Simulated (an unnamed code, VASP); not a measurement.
# CuF: VASP beside the unnamed code, part 2 of 2

Aim: how closely do two programs agree when they are given the same cell, functional and k mesh? The cell is generated by rule, not measured, and may not be a known phase. The cell is taken from a series of runs on this material, whose earlier steps may have relaxed, scaled, displaced or heated it; both programs get it as it stands.

VASP 6.6.1 and the unnamed code.

So far. Step 2 (unnamed code: single point, PBE, pair 1): The run ends at a pressure of 0.00 GPa, with forces up to 0.0013 eV/Å.

### 5. VASP: single point, PBE, pair 2

Level of this step: PBE, no spin polarisation; plane waves and PAW (Cu, F); invented cell (VASP).

With cell and atoms fixed, the geometry can't cause a difference; cores, projectors, grids and the points listed under the comparison can.

INCAR

```
SYSTEM = CuF
PREC = Accurate
ENCUT = 600
EDIFF = 1E-06
NELM = 120
ISMEAR = 1
SIGMA = 0.15
LREAL = .FALSE.
ALGO = Normal
GGA = PE
NBANDS = 66
LASPH = .TRUE.
LORBIT = 11
LWAVE = .FALSE.
LCHARG = .FALSE.
ISIF = 2
GGA_COMPAT = .FALSE.
KPAR = 2
```

POSCAR

```
CuF
1.0
   -3.5336794622      0.0000000000      0.0000000000
    0.0000000000      0.0000000000     -5.5322317470
    1.7668397310     -9.1807685493      0.0000000000
Cu F
6 6
Direct
    0.2126387671      0.7500000000      0.4444447526
    0.5538197973      0.7500000000      0.1111114193
    0.9002085962      0.7500000000      0.7777780860
    0.7890974851      0.2500000000      0.5555558638
    0.1093753529      0.2500000000      0.2222225304
    0.4348609893      0.2500000000      0.8888891971
    0.7687116651      0.7500000000      0.5555558638
    0.1127524405      0.7500000000      0.2222225304
    0.4518696604      0.7500000000      0.8888891971
    0.2296474381      0.2500000000      0.4444447526
    0.5571968850      0.2500000000      0.1111114193
    0.8798227762      0.2500000000      0.7777780860
```

KPOINTS

```
Automatic mesh
0
Gamma
10 6 10
0 0 0
```

The projector-augmented-wave data sets are Cu and F (PBE family, release 64).

The run is started by

```
> mpirun -np 2 vasp_std
```

Numbers of over 12 decimals in the logs are rounded to 6 here.

Log:

```text
[... set-up lines as in an earlier step ...]
 entering main loop
       N       E                     dE             d eps       ncg     rms          rms(c)
DAV:   1     0.154619578183E+04    0.15462E+04   -0.52594E+04 16376   0.257E+03
DAV:   2     0.329834173199E+03   -0.12164E+04   -0.11427E+04 16560   0.609E+02
DAV:   3    -0.686133978272E+01   -0.33670E+03   -0.32158E+03 20280   0.317E+02
DAV:   4    -0.469417088825E+02   -0.40080E+02   -0.38737E+02 25288   0.116E+02
[...]
DAV:  16    -0.428939685776E+02   -0.44250E-05   -0.22245E-05 21368   0.414E-02    0.950E-03
DAV:  17    -0.428939673547E+02    0.12229E-05   -0.88097E-06 16620   0.384E-02    0.242E-03
DAV:  18    -0.428939676481E+02   -0.29343E-06   -0.26160E-06 13168   0.106E-02
   1 F= -.42893968E+02 E0= -.42892694E+02  d E =-.382187E-02
```

Hardware: 2 MPI ranks of Intel Xeon 6975P-C (Granite Rapids), shared host.

OUTCAR, selected parts (step 5):

```text
  Total        0.2394688      0.1482757     -0.3470582      0.0000000      0.0000000      0.0000000
  in kB        2.1377307      1.3236528     -3.0981775      0.0000000      0.0000000      0.0000000
  external PRESSURE =       0.1210687 kB  Pullay stress =       0.0000000 kB

 POSITION                                       TOTAL-FORCE (eV/Angst)
 -----------------------------------------------------------------------------------
      0.03387     -4.08034     -4.14917         0.052285     -0.002951      0.000000
     -1.76071     -1.02009     -4.14917         0.006768      0.001381      0.000000
     -1.80684     -7.14060     -4.14917        -0.056986      0.007424      0.000000
     -1.80684     -5.10043     -1.38306        -0.056986     -0.007424      0.000000
      0.00613     -2.04017     -1.38306         0.006768     -0.001381      0.000000
      0.03387     -8.16069     -1.38306         0.052285      0.002951      0.000000
     -1.73480     -5.10043     -4.14917         0.015889     -0.004836      0.000000
     -0.00580     -2.04017     -4.14917        -0.000256     -0.002730      0.000000
     -0.02624     -8.16069     -4.14917        -0.017699     -0.000847      0.000000
     -0.02624     -4.08034     -1.38306        -0.017699      0.000847      0.000000
     -1.77264     -1.02009     -1.38306        -0.000256      0.002730      0.000000
     -1.73480     -7.14060     -1.38306         0.015889      0.004836      0.000000
 -----------------------------------------------------------------------------------
    total drift:                                0.002220      0.000006     -0.000000

  FREE ENERGIE OF THE ION-ELECTRON SYSTEM (eV)
  ---------------------------------------------------
  free  energy   TOTEN  =       -42.8939676481 eV

  energy  without entropy=      -42.8901457758  energy(sigma->0) =      -42.89269369

[... 2 parts as in an earlier step ...]

[... 1 further part left out ...]
[key lines of the parts left out:]
E-fermi :   2.5329
```

The run ends at a pressure of 0.01 GPa, with forces up to 0.057 eV/Å.

### 6. The unnamed code: single point, PBE, pair 2

The same cell, functional, mesh and smearing now go to the unnamed code, which takes its cutoff from its data sets.

The cell is taken from a series of runs on this material, whose earlier steps may have relaxed, scaled, displaced or heated it; both programs get it as it stands.

input.yaml

```yaml
crystal:
  lattice:
    - [-3.5336794622, 0.0, 0.0]
    - [0.0, 0.0, -5.532231747]
    - [1.766839731, -9.1807685493, 0.0]
  atoms:
    - { symbol: Cu, position: [0.2126384588, 0.75, 0.4444444444] }
    - { symbol: Cu, position: [0.5538195108, 0.75, 0.1111111111] }
    - { symbol: Cu, position: [0.9002083494, 0.75, 0.7777777778] }
    - { symbol: Cu, position: [0.7890974236, 0.25, 0.5555555556] }
    - { symbol: Cu, position: [0.1093753311, 0.25, 0.2222222222] }
    - { symbol: Cu, position: [0.4348609893, 0.25, 0.8888888889] }
    - { symbol: F, position: [0.7687114427, 0.75, 0.5555555556] }
    - { symbol: F, position: [0.112752182, 0.75, 0.2222222222] }
    - { symbol: F, position: [0.4518693798, 0.75, 0.8888888889] }
    - { symbol: F, position: [0.2296474104, 0.25, 0.4444444444] }
    - { symbol: F, position: [0.5571968352, 0.25, 0.1111111111] }
    - { symbol: F, position: [0.8798226904, 0.25, 0.7777777778] }
kpoints:
  mp_grid: { grid: [10, 6, 10] }
hamiltonian:
  xc: pbe
scf:
  occupations: { method: methfessel_paxton, width: 0.15 }
output:
  forces: true
  stress: true
  eigenvalues: true
```

The run is started by

```
> dft run input.yaml --threads 4 --pin off --max-ram 7168MiB --backend cpu --events-out ev --progress --plain --runs-dir out
```

Log:

```text
[...]
k-point 0: bands = [... 74 lower, 6.5614, 6.9675, 6.9703, 6.9834, 6.9852, 8.3872, 8.3877, 10.0124, ... 12 higher]
  k-point 1: bands = [... 74 lower, 6.6137, 6.9601, 6.9626, 6.9764, 6.9774, 8.0221, 8.7729, 10.0373, ... 12 higher]
  k-point 2: bands = [... 74 lower, 6.6716, 6.9351, 6.9385, 6.9568, 6.9596, 7.6855, 9.1696, 10.1115, ... 12 higher]
  k-point 123: bands = [... 74 lower, 6.3697, 6.3700, 6.3785, 6.3788, 10.5537, 10.5548, 10.7461, 10.7522, ... 12 higher]
[key lines of the parts left out:]
SCF converged after 8 iterations
Free energy (F): -44593.925359 eV
Fermi energy:    6.972006 eV
P = ⅓ Tr σ = -0.0182 GPa (-0.182 kbar)
```

It took 59 s on 4 threads of Arm Neoverse V2, shared host.

The run ends at a pressure of -0.02 GPa, with forces up to 0.062 eV/Å.

### 7. Differences

What differs besides the data sets and the points named for the pairs above, as far as they apply: the data sets hold 156 valence electrons in the unnamed code (on its default PAW (the set named soft_2) files) and 108 in VASP. Total energies have different zeros and are not compared.

The two programs side by side:

| quantity | unnamed code | VASP | difference |
| --- | --- | --- | --- |
| pressure (GPa) | -0.02 | 0.01 | -0.03 |

The largest component of a force difference here is 6 meV/Å.

### 8. Results

```yaml
difference_in_pressure_single_point_pbe_pair_1: 0.016 GPa
difference_in_pressure_single_point_pbe_pair_2: -0.030 GPa
```

In words: The difference in pressure is -0.030 GPa (single point, PBE, pair 2), within the 1 GPa picked in this series as the mark of a large difference. The data sets hold unlike numbers of valence electrons (156 in the unnamed code and 108 in VASP), so part of the differences may come from the potentials. Such differences can come from data sets, numerical settings and the points named under the comparisons, not from the functional's error against experiment.

[Lines on the potential files, build, host, timing and source positions are cut from VASP's logs without a mark.]

[Logs are printed without paths, hosts, clocks, repeated set-up lines and the standing remarks that a program may print on its own settings, such as how far it seeks lower states.]

[Hosts, paths, dates, database ids (printed as entryN), source tags and the programs' standing remarks are cut or masked in the printed files.]

[VASP runs that did not converge can be left out without a line of their own.]
